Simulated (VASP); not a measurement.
VASP runs on Ag$_{2}$SrSi$_{2}$ (space group P1) share one base input (PBEsol GGA, plane waves, VASP's PBE PAW potentials (set 64)) and change the settings named in each case.

**INCAR**
```
SYSTEM=Sr(SiAg)2
LREAL=.False.
PREC=Accurate
GGA=PS   # PBEsol
LMAXMIX=4   # l cut-off of mixed one-centre charges
SIGMA=0.05   # width (eV)
LWAVE=.False.
NELM=100   # most electronic steps
LCHARG=.False.
ISMEAR=-1   # Fermi-Dirac
ENCUT=300   # plane-wave cut-off (eV)
LASPH=.True.   # aspherical one-centre terms
EDIFF=1E-6
ISIF=2   # forces and stress, cell fixed
ALGO=Normal   # blocked Davidson
```

**KPOINTS**
```
Automatic mesh
0
Gamma
4 4 6
0 0 0
```

POSCAR:
```
Sr(SiAg)2
1
   -2.1917550000     2.1917550000     5.2562550000
    2.1917550000    -2.1917550000     5.2562550000
    2.1917550000     2.1917550000    -5.2562550000
Sr Si Ag
1 2 2
Direct
 -0.0071960000   0.0007950000  -0.0009950000
  0.6240940000   0.6184480000   0.0153130000
  0.3987250000   0.3930250000   0.0109280000
  0.7350960000   0.2420390000   0.4854450000
  0.2492800000   0.7456940000   0.4893090000
```

POTCAR, in this order: Sr_sv Si Ag (PBE.64 set). Program: vasp_std.

```
change                                                                                                                                                  E(σ→0) (eV/atom)  pressure (GPa)  largest force (eV/Å)  −TS (eV)
------------------------------------------------------------------------------------------------------------------------------------------------------  ----------------  --------------  --------------------  --------
base run                                                                                                                                                         -4.3499           -2.54                 0.345   -0.0092
GGA removed, POTCAR Sr_sv Si Ag (LDA.64 set)                                                                                                                     -4.6448           -5.01                 0.363   -0.0093
GGA_COMPAT = .FALSE., LNONCOLLINEAR = .TRUE., LSORBIT = .TRUE., MAGMOM = 0.0 0.0 0.0 0.0 0.0 0.0 0.0 0.0 0.0 0.0 0.0 0.0 0.0 0.0 0.0, program vasp_ncl           -4.3791           -2.61                 0.349   -0.0092
KPOINTS 2×2×2 Γ-centred mesh                                                                                                                                     -4.2373           -3.49                 0.734   -0.0468
```
 Energies of different potentials or functionals have different zeros.  At 300 eV the pressure can carry a Pulay error.

Left out are runs that ran out of time, are held back, or changed the cell or the kind of run, fixed moments of cells without a moment, rows past the twelfth, gaps on odd meshes, pressures of charged cells and columns that move by less than the noise.

The structure comes from a computed database's Ag2SrSi2 entry; how it stands against other phases isn't given here. The cell was not relaxed at this level, its atoms were moved at random.
